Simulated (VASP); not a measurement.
# Pb₆I₁₁: nudged elastic band

Pb₆I₁₁, defect, 17 atoms in the cell. PBE, nudged elastic band; PAW potentials Pb_d, I (PBE set).

Path: a I atom hops into a neighbouring I vacancy; Moving images: 3.

## Input

INCAR.step1:
```
SYSTEM = Pb6I11
PREC = Normal
ENCUT = 250
EDIFF = 1E-6
ISMEAR = 0
SIGMA = 0.05
LREAL = .FALSE.
LASPH = .TRUE.
NELM = 100
ALGO = Normal
LWAVE = .FALSE.
LCHARG = .FALSE.
ISYM = 0
IBRION = 2
NSW = 100
ISIF = 2
EDIFFG = -0.02
POTIM = 0.5
KPAR = 3
```

INCAR.step3, as INCAR.step1 but for:
```
- IBRION = 2
- ISIF = 2
- EDIFFG = -0.02
- POTIM = 0.5
- KPAR = 3
+ IBRION = 1
+ POTIM = 0.3
+ EDIFFG = -0.05
+ SPRING = -5
+ IMAGES = 3
+ KPAR = 2
```

KPOINTS:
```
k-points
0
Gamma
  2 2 2
```

00/POSCAR:
```
Pb6I11
1.0
    9.1100000000      0.0000000000      0.0000000000
   -6.8325000000     11.8342371426      0.0000000000
    0.0000000000      0.0000000000      6.9770000000
Pb I
6 11
Direct
    0.0308273432      0.0084274916      0.9929875442
    0.0001431122      0.3318181909      0.0108493856
    0.9946398928      0.6621525807      0.9989445888
    0.4815134428      0.0095440119      0.9964921701
    0.4818765959      0.3088799852      0.9952280300
    0.5048042916      0.6706825969      0.9950489205
    0.3285940048      0.4399754018      0.7398375202
    0.3325092596      0.7822027687      0.7322407265
    0.8359788297      0.1158737184      0.7375019592
    0.8310910269      0.4387247831      0.7385273959
    0.8396279925      0.7810667334      0.7253328937
    0.1710168255      0.2180662034      0.2842468598
    0.1741088997      0.5616139292      0.2715253641
    0.1660098651      0.8898661928      0.2769071140
    0.6579758914      0.2197572261      0.2855360298
    0.6530662659      0.5406701677      0.2553106790
    0.6828831268      0.9095669070      0.2284828185
```

01/POSCAR:
```
Pb6I11
1.0
    9.1100000000      0.0000000000      0.0000000000
   -6.8325000000     11.8342371426      0.0000000000
    0.0000000000      0.0000000000      6.9770000000
Pb I
6 11
Direct
    0.0252005244      0.0140680913      0.9890220530
    0.0022780237      0.3314449839      0.0021020451
    0.9923278698      0.6639111415      0.9935345254
    0.4836485065      0.0091709570      0.9877453383
    0.4762496027      0.3145204652      0.9912619724
    0.5024924588      0.6724411460      0.9896388124
    0.3274919323      0.4424822434      0.7287391714
    0.3284039078      0.7812160789      0.7243874248
    0.8350387133      0.1169331521      0.7248304545
    0.8251462759      0.4366189315      0.7398636566
    0.8390035399      0.7856000881      0.7232605282
    0.2080576012      0.1940002173      0.3852115687
    0.1700031639      0.5606268809      0.2636720799
    0.1649076933      0.8923732488      0.2658092816
    0.6570363873      0.2208170377      0.2728649378
    0.6524416685      0.5452030661      0.2532377663
    0.6769387970      0.9074611592      0.2298183837
```

02/POSCAR:
```
Pb6I11
1.0
    9.1100000000      0.0000000000      0.0000000000
   -6.8325000000     11.8342371426      0.0000000000
    0.0000000000      0.0000000000      6.9770000000
Pb I
6 11
Direct
    0.0195737056      0.0197086910      0.9850565618
    0.0044129353      0.3310717769     -0.0066452955
    0.9900158468      0.6656697024      0.9881244619
    0.4857835701      0.0087979020      0.9789985066
    0.4706226095      0.3201609452      0.9872959148
    0.5001806259      0.6741996951      0.9842287044
    0.3263898597      0.4449890850      0.7176408226
    0.3242985561      0.7802293890      0.7165341231
    0.8340985968      0.1179925857      0.7121589497
    0.8192015250      0.4345130799      0.7411999174
    0.8383790874      0.7901334428      0.7211881628
    0.2450983769      0.1699342312      0.4861762776
    0.1658974280      0.5596398326      0.2558187957
    0.1638055215      0.8948803048      0.2547114492
    0.6560968832      0.2218768494      0.2601938458
    0.6518170710      0.5497359645      0.2511648535
    0.6709944673      0.9053554114      0.2311539488
```

03/POSCAR:
```
Pb6I11
1.0
    9.1100000000      0.0000000000      0.0000000000
   -6.8325000000     11.8342371426      0.0000000000
    0.0000000000      0.0000000000      6.9770000000
Pb I
6 11
Direct
    0.0139468868      0.0253492907      0.9810910706
    0.0065478469      0.3306985698     -0.0153926361
    0.9877038239      0.6674282632      0.9827143985
    0.4879186338      0.0084248471      0.9702516748
    0.4649956164      0.3258014252      0.9833298572
    0.4978687931      0.6759582442      0.9788185964
    0.3252877872      0.4474959266      0.7065424737
    0.3201932043      0.7792426992      0.7086808214
    0.8331584804      0.1190520193      0.6994874450
    0.8132567740      0.4324072282      0.7425361781
    0.8377546349      0.7946667974      0.7191157973
    0.2821391526      0.1458682452      0.5871409864
    0.1617916921      0.5586527843      0.2479655114
    0.1627033497      0.8973873608      0.2436136168
    0.6551573791      0.2229366611      0.2475227537
    0.6511924736      0.5542688628      0.2490919407
    0.6650501376      0.9032496636      0.2324895139
```

04/POSCAR:
```
Pb6I11
1.0
    9.1100000000      0.0000000000      0.0000000000
   -6.8325000000     11.8342371426      0.0000000000
    0.0000000000      0.0000000000      6.9770000000
Pb I
6 11
Direct
    0.0083200680      0.0309898904      0.9771255794
    0.0086827585      0.3303253628     -0.0241399766
    0.9853918009      0.6691868241      0.9773043351
    0.4900536975      0.0080517922      0.9615048431
    0.4593686232      0.3314419052      0.9793637995
    0.4955569603      0.6777167933      0.9734084883
    0.3241857147      0.4500027682      0.6954441249
    0.3160878526      0.7782560094      0.7008275197
    0.8322183640      0.1201114530      0.6868159402
    0.8073120230      0.4303013766      0.7438724389
    0.8371301823      0.7992001521      0.7170434319
    0.3191799283      0.1218022591      0.6881056953
    0.1576859562      0.5576657361      0.2401122272
    0.1616011779      0.8998944168      0.2325157844
    0.6542178749      0.2239964727      0.2348516617
    0.6505678762      0.5588017612      0.2470190280
    0.6591058078      0.9011439158      0.2338250791
```

POSCAR.step1:
```
Pb6I11
1.0
    9.1100000000      0.0000000000      0.0000000000
   -6.8325000000     11.8342371426      0.0000000000
    0.0000000000      0.0000000000      6.9770000000
Pb I
6 11
Direct
    0.0000000000      0.0000000000      0.0000000000
    0.0000000000      0.3333333333      0.0000000000
    0.0000000000      0.6666666667      0.0000000000
    0.5000000000      0.0000000000      0.0000000000
    0.5000000000      0.3333333333      0.0000000000
    0.5000000000      0.6666666667      0.0000000000
    0.3333333334      0.4444444444      0.7350000000
    0.3333333333      0.7777777778      0.7350000000
    0.8333333333      0.1111111111      0.7350000000
    0.8333333334      0.4444444444      0.7350000000
    0.8333333333      0.7777777778      0.7350000000
    0.1666666666      0.2222222222      0.2650000000
    0.1666666666      0.5555555556      0.2650000000
    0.1666666666      0.8888888889      0.2650000000
    0.6666666666      0.2222222222      0.2650000000
    0.6666666666      0.5555555556      0.2650000000
    0.6666666666      0.8888888889      0.2650000000
```

POSCAR.step2:
```
Pb6I11
1.0
    9.1100000000      0.0000000000      0.0000000000
   -6.8325000000     11.8342371426      0.0000000000
    0.0000000000      0.0000000000      6.9770000000
Pb I
6 11
Direct
    0.0000000000      0.0000000000      0.0000000000
    0.0000000000      0.3333333333      0.0000000000
    0.0000000000      0.6666666667      0.0000000000
    0.5000000000      0.0000000000      0.0000000000
    0.5000000000      0.3333333333      0.0000000000
    0.5000000000      0.6666666667      0.0000000000
    0.3333333334      0.4444444444      0.7350000000
    0.3333333333      0.7777777778      0.7350000000
    0.8333333333      0.1111111111      0.7350000000
    0.8333333334      0.4444444444      0.7350000000
    0.8333333333      0.7777777778      0.7350000000
    0.3333333333      0.1111111111      0.7350000000
    0.1666666666      0.5555555556      0.2650000000
    0.1666666666      0.8888888889      0.2650000000
    0.6666666666      0.2222222222      0.2650000000
    0.6666666666      0.5555555556      0.2650000000
    0.6666666666      0.8888888889      0.2650000000
```

Commands (each step's output is kept before the next begins):
```
cat potpaw_PBE.64/Pb_d/POTCAR potpaw_PBE.64/I/POTCAR > POTCAR
cp INCAR.step1 INCAR
cp POSCAR.step1 POSCAR
mpirun -np 6 vasp_std > vasp.out
cp POSCAR.step2 POSCAR
mpirun -np 6 vasp_std > vasp.out
# 00 and 04 hold the relaxed ends, the second shifted as a whole so that the mean position stays; the images between are interpolated (pair-distance (IDPP))
cp INCAR.step3 INCAR
mpirun -np 6 vasp_std > vasp.out
```

## Result

- Barrier (eV): 0.987
- Barrier of the reverse step (eV): 0.987
- Energy of the second end over the first (eV): 0.000
- Top of the path (share of its length): 0.50
- Length of the path (Å): 4.46
- Steps of the band: 18
- Ionic steps, all stages: 58
- Electronic steps, all stages: 744

Energy along the relaxed band:

| Image | Distance along the path (Å) | Energy above the first end (eV) | Slope along the path (eV/Å) | Largest force across the path (eV/Å) |
|---|---|---|---|---|
| 0 | 0.000 | 0.000 | relaxed end |  |
| 1 | 1.115 | 0.314 | 0.447 | 0.041 |
| 2 | 2.229 | 0.987 | -0.007 | 0.035 |
| 3 | 3.342 | 0.313 | -0.445 | 0.049 |
| 4 | 4.458 | -0.000 | relaxed end |  |

The cell is PbI2 (18 atoms) with one I atom missing.

The two ends have the same energy within 0.01 eV.

Limits: the run has no spin polarisation, which an open-shell defect would need; the cell holds 17 atoms, so the vacancy or interstitial meets its own images and the barrier isn't that of a lone defect; the middle image stays on the straight, symmetric line between the sites; a way around it wasn't tried.

VASP 6.6.1 took 3633 s on 6 cores (Intel Xeon Platinum 8488C (Sapphire Rapids)), a shared host.
